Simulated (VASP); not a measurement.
Method: vdW-DF-cx, VASP's PBE PAW potentials (set 64) (plane waves; VASP).

VASP ran on this input.

**KPOINTS**
```
kpoints
0
Gamma
  11 11 6
0 0 0
```

File POSCAR:
```
Tm
1
    1.7529620929    -3.0362194771    -0.0000000000
    1.7529620929     3.0362194771     0.0000000000
   -0.0000000000    -0.0000000000     5.4084266397
Tm
2
Direct
  0.3333330000   0.6666670000   0.2500000000
  0.6666670000   0.3333330000   0.7500000000
```

**INCAR**
```
SYSTEM = Tm
PREC = Accurate
ENCUT = 520
EDIFF = 1E-6
NELM = 100
ALGO = Normal
LREAL = .FALSE.
LASPH = .TRUE.
ISMEAR = 1
SIGMA = 0.1
GGA = CX
LUSE_VDW = .TRUE.
AGGAC = 0.0
LMAXMIX = 6
LWAVE = .FALSE.
LCHARG = .FALSE.
IBRION = 2
ISIF = 3
NSW = 60
EDIFFG = -0.01
```

POTCAR, in this order: Tm_3 (PBE.64 set). Program: vasp_std.

Output

OUTCAR:
```
 ion  position               nearest neighbor table
   1  0.333  0.667  0.250-   2 3.38   2 3.38   2 3.38   2 3.38   2 3.38   2 3.38
   2  0.667  0.333  0.750-   1 3.38   1 3.38   1 3.38   1 3.38   1 3.38   1 3.38
  LATTYP: Found a hexagonal cell.
 ALAT       =     3.5059242451
 C/A-ratio  =     1.5426535948
 Subroutine PRICEL returns:
 Original cell was already a primitive cell.
 Subroutine GETGRP returns: Found 24 space group operations
The static configuration has the point symmetry D_3d.
 The point group associated with its full space group is D_6h.
The dynamic configuration has the point symmetry D_3d.
 Subroutine INISYM returns: Found 24 space group operations
 Subroutine IBZKPT returns following result:
 Found     64 irreducible k-points:

 Following reciprocal coordinates:
            Coordinates               Weight
  0.000000  0.000000  0.000000      1.000000
  0.090909 -0.000000  0.000000      6.000000
  0.181818  0.000000  0.000000      6.000000
  0.272727  0.000000  0.000000      6.000000
  0.363636 -0.000000  0.000000      6.000000
  0.454545  0.000000  0.000000      6.000000
  0.090909  0.090909  0.000000      6.000000
...
```

**OSZICAR**
```
       N       E                     dE             d eps       ncg     rms          rms(c)
DAV:   1     0.706564236076E+02    0.70656E+02   -0.84086E+03  1672   0.131E+03
DAV:   2     0.592167327580E+00   -0.70064E+02   -0.68833E+02  1704   0.398E+02
DAV:   3    -0.411606449329E+01   -0.47082E+01   -0.43513E+01  2759   0.639E+01
DAV:   4    -0.424885435954E+01   -0.13279E+00   -0.13075E+00  2719   0.858E+00
DAV:   5    -0.424977055072E+01   -0.91619E-03   -0.91607E-03  2266   0.674E-01    0.243E+01
DAV:   6    -0.426354090644E+01   -0.13770E-01   -0.26543E-02  2626   0.190E+00    0.145E+01
DAV:   7    -0.428228945296E+01   -0.18749E-01   -0.52937E-02  2520   0.271E+00    0.376E-01
DAV:   8    -0.428213764820E+01    0.15180E-03   -0.31707E-03  2162   0.514E-01    0.585E-02
DAV:   9    -0.428216532193E+01   -0.27674E-04   -0.19298E-04  2705   0.149E-01    0.290E-02
DAV:  10    -0.428216267159E+01    0.26503E-05   -0.25292E-05  2364   0.472E-02    0.427E-02
DAV:  11    -0.428216295987E+01   -0.28828E-06   -0.33651E-06  1769   0.178E-02
   1 F= -.42821630E+01 E0= -.42831817E+01  d E =-.428216E+01
```

File OUTCAR:
```
------------------------ aborting loop because EDIFF is reached ----------------------------------------
  FORCE on cell =-STRESS in cart. coord.  units (eV):
  Direction    XX          YY          ZZ          XY          YZ          ZX
  --------------------------------------------------------------------------------------
  Total       -0.0106290     -0.0106290     -0.0079390      0.0000000      0.0000000      0.0000000
  in kB       -0.2957991     -0.2957991     -0.2209382      0.0000000      0.0000000      0.0000000
  external PRESSURE =      -0.2708455 kB  Pullay stress =       0.0000000 kB
  volume of cell :       57.57
      direct lattice vectors                 reciprocal lattice vectors
     1.752962093 -3.036219477  0.000000000     0.285231496 -0.164678477  0.000000000
     1.752962093  3.036219477  0.000000000     0.285231496  0.164678477  0.000000000
     0.000000000  0.000000000  5.408426640     0.000000000  0.000000000  0.184896656
 POSITION                                       TOTAL-FORCE (eV/Angst)
 -----------------------------------------------------------------------------------
      1.75296      1.01208      1.35211         0.000000      0.000000      0.000000
      1.75296     -1.01208      4.05632         0.000000      0.000000      0.000000
 -----------------------------------------------------------------------------------
    total drift:                               -0.000001      0.000068     -0.000012
  FREE ENERGIE OF THE ION-ELECTRON SYSTEM (eV)
  ---------------------------------------------------
  free  energy   TOTEN  =        -4.2821629599 eV

  energy  without entropy=       -4.2852190513  energy(sigma->0) =       -4.28318166

 reached required accuracy - stopping structural energy minimisation
```
(Selected blocks of OUTCAR.)

### OUTCAR
```
 val. band max:        2.9827762346   @ k =   0.1818   0.1818   0.1667

 cond. band min:       3.0171308494   @ k =   0.4545   0.0909   0.3333


 Fermi energy:         3.0136049289

 k-point     1 :       0.0000    0.0000    0.0000
  band No.  band energies     occupation
      1     -22.5946      2.00000
      2     -22.0343      2.00000
      3     -22.0343      2.00000
      4     -21.9181      2.00000
      5     -21.9181      2.00000
      6     -21.8617      2.00000
      7      -2.7856      2.00000
      8       0.6408      2.00000
      9       4.2094     -0.00000
     10       5.0462      0.00000
     11       5.0462      0.00000
     12       5.6139      0.00000
     13       5.8464      0.00000

 k-point     2 :       0.0909   -0.0000    0.0000
  band No.  band energies     occupation
      1     -22.5773      2.00000
      2     -22.0675      2.00000
      3     -22.0461      2.00000
      4     -21.9536      2.00000
      5     -21.9220      2.00000
      6     -21.8707      2.00000
      7      -2.5800      2.00000
      8       0.8412      2.00000
      9       3.9897     -0.00000
     10       4.5670     -0.00000
     11       5.2413      0.00000
     12       5.5880      0.00000
     13       5.9673      0.00000

 k-point     3 :       0.1818    0.0000    0.0000
  band No.  band energies     occupation
      1     -22.5279      2.00000
      2     -22.1570      2.00000
      3     -22.0765      2.00000
      4     -22.0461      2.00000
      5     -21.9336      2.00000
      6     -21.8977      2.00000
      7      -1.9949      2.00000
      8       1.3673      2.00000
      9       3.4535     -0.00000
     10       3.8428     -0.00000
     11       5.0560      0.00000
     12       5.5619      0.00000
     13       5.6438      0.00000

 k-point     4 :       0.2727    0.0000    0.0000
  band No.  band energies     occupation
      1     -22.4545      2.00000
      2     -22.2750      2.00000
      3     -22.1613      2.00000
...
```

The 4f electrons are frozen in the core of the lanthanide potential, so 4f levels and their magnetism are missing. Tm is a metal: bands cross the Fermi level, and the printed band maximum and minimum are only the mesh levels nearest to it, not the edges of a gap.

The compound is Tm in the hcp structure. It was relaxed first. The start is the result of an earlier pass.
